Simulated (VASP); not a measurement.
Data:

```
MgB2
1.0
    1.54107    -2.66921     0.00000
    1.54107     2.66921     0.00000
    0.00000     0.00000     3.50313
Mg B
1 2
Direct
  0.00000   0.00000   0.00000
  0.33333   0.66667   0.50000
  0.66667   0.33333   0.50000
```

These are PBE GGA, VASP's PBE PAW potentials (set 64) (plane waves; VASP) values and carry that method's errors. Numerical set-up: 600 eV cut-off, 10×10×8 Γ-centred mesh, first-order Methfessel-Paxton smearing of 0.10 eV, potentials Mg B.

Each row applies one change to this cell, which was relaxed at other settings and keeps the small stress of the first row; at a fixed cut-off the stress holds a Pulay part, so it need not integrate to ΔE exactly. Stress is in GPa, positive when the cell is compressed.

| change | ΔE (meV/atom) | σxx | σyy | σzz | largest shear component, with its sign (GPa) | largest force (eV/Å) |
|---|---|---|---|---|---|---|
| none | 0.0 | -0.27 | -0.27 | -0.05 | 0.00 | 0.000 |
| isotropic strain of -0.5 % | 0.9 | 2.39 | 2.39 | 1.72 | 0.00 | 0.000 |
| atom 3 (B) moved by 0.050 Å along y | 2.8 | -1.13 | 0.33 | 0.59 | 0.00 | 0.390 |
| atom 3 (B) moved by -0.150 Å along z | 42.4 | 0.48 | 0.48 | 0.36 | 0.00 | 1.697 |
| uniaxial strain of -1.0 % along z | 0.7 | 0.19 | 0.19 | 2.49 | 0.00 | 0.000 |
| atom 1 (Mg) moved by -0.025 Å along y | 0.5 | -0.27 | -0.26 | 0.00 | 0.00 | 0.119 |
| uniaxial strain of -0.5 % along y | 0.3 | -0.09 | 1.86 | 0.25 | 0.00 | 0.014 |
| isotropic strain of +4.0 % | 60.6 | -16.76 | -16.76 | -10.61 | 0.00 | 0.000 |

Failed runs are left out, and for metals the shear rows, which the mesh's noise covers.

The compound is MgB2 in the AlB2 type structure.
